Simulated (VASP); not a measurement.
Method: PBEsol GGA, VASP's PBE PAW potentials (set 64) (plane waves; VASP).

A VASP calculation is set up with these files.

File POSCAR:
```
CdS
1
    1.9843782440    -3.4370437702     0.0000000000
    1.9843782440     3.4370437702     0.0000000000
    0.0000000000     0.0000000000     6.4503603238
Cd S
2 2
Direct
  0.6666670000   0.3333330000   0.5000913032
  0.3333330000   0.6666670000   0.0000913032
  0.6666670000   0.3333330000   0.8769086968
  0.3333330000   0.6666670000   0.3769086968
```

### INCAR
```
SYSTEM = CdS
PREC = Accurate
ENCUT = 500
EDIFF = 1E-6
NELM = 100
ALGO = Normal
LREAL = .FALSE.
LASPH = .TRUE.
ISMEAR = 0
SIGMA = 0.05
GGA = PS
LMAXMIX = 4
LWAVE = .FALSE.
LCHARG = .FALSE.
IBRION = 2
ISIF = 3
NSW = 40
EDIFFG = -0.02
PSTRESS = 100
```

### KPOINTS
```
Automatic
0
gamma
  7 7 4
0 0 0
```

POTCAR, in this order: Cd S (PBE.64 set). Program: vasp_std.

The run wrote:

File OSZICAR:
```
       N       E                     dE             d eps       ncg     rms          rms(c)
DAV:   1     0.254186041675E+03    0.25419E+03   -0.17800E+04  1056   0.149E+03
DAV:   2    -0.816875026355E+00   -0.25500E+03   -0.24856E+03  1164   0.366E+02
DAV:   3    -0.141842766384E+02   -0.13367E+02   -0.13330E+02  1284   0.858E+01
DAV:   4    -0.143227565905E+02   -0.13848E+00   -0.13843E+00  1224   0.874E+00
DAV:   5    -0.143251244453E+02   -0.23679E-02   -0.23675E-02  1290   0.109E+00    0.152E+01
DAV:   6    -0.133476156172E+02    0.97751E+00   -0.23732E+00  1400   0.196E+01    0.113E+01
DAV:   7    -0.133351752232E+02    0.12440E-01   -0.11560E+00  1224   0.667E+00    0.353E+00
DAV:   8    -0.133138083912E+02    0.21367E-01   -0.21937E-01  1308   0.536E+00    0.743E-01
DAV:   9    -0.133129649893E+02    0.84340E-03   -0.25039E-02  1194   0.232E+00    0.204E-01
DAV:  10    -0.133128026028E+02    0.16239E-03   -0.13664E-03  1278   0.501E-01    0.668E-02
DAV:  11    -0.133128590049E+02   -0.56402E-04   -0.22766E-04  1158   0.116E-01    0.340E-02
DAV:  12    -0.133128716666E+02   -0.12662E-04   -0.26557E-05  1236   0.445E-02    0.168E-02
DAV:  13    -0.133128739627E+02   -0.22962E-05   -0.64306E-06  1050   0.303E-02    0.625E-03
DAV:  14    -0.133128742358E+02   -0.27307E-06   -0.79589E-07   846   0.803E-03
   1 F= -.78210971E+01 E0= -.78210971E+01  d E =-.782110E+01
```

**OUTCAR**
```
------------------------ aborting loop because EDIFF is reached ----------------------------------------
  FORCE on cell =-STRESS in cart. coord.  units (eV):
  Direction    XX          YY          ZZ          XY          YZ          ZX
  --------------------------------------------------------------------------------------
  Total        5.4453096      5.4453091      5.4753082      0.0000000      0.0000000      0.0000000
  in kB       99.1538702     99.1538604     99.7001153      0.0000000      0.0000000      0.0000000
  external PRESSURE =      -0.6640514 kB  Pullay stress =     100.0000000 kB
  volume of cell :       87.99
      direct lattice vectors                 reciprocal lattice vectors
     1.984378244 -3.437043770  0.000000000     0.251968092 -0.145473853  0.000000000
     1.984378244  3.437043770  0.000000000     0.251968092  0.145473853  0.000000000
     0.000000000  0.000000000  6.450360324     0.000000000  0.000000000  0.155030099
  FREE ENERGIE OF THE ION-ELECTRON SYSTEM (eV)
  ---------------------------------------------------
  free  energy   TOTEN  =       -13.3128742358 eV

  energy  without entropy=      -13.3128742358  energy(sigma->0) =      -13.31287424
  enthalpy is  TOTEN    =        -7.8210970510 eV   P V=        5.4917771848

 reached required accuracy - stopping structural energy minimisation
```
(Selected blocks of OUTCAR.)

The compound is CdS in the wurtzite structure. It was relaxed first under an external pressure of 10 GPa.
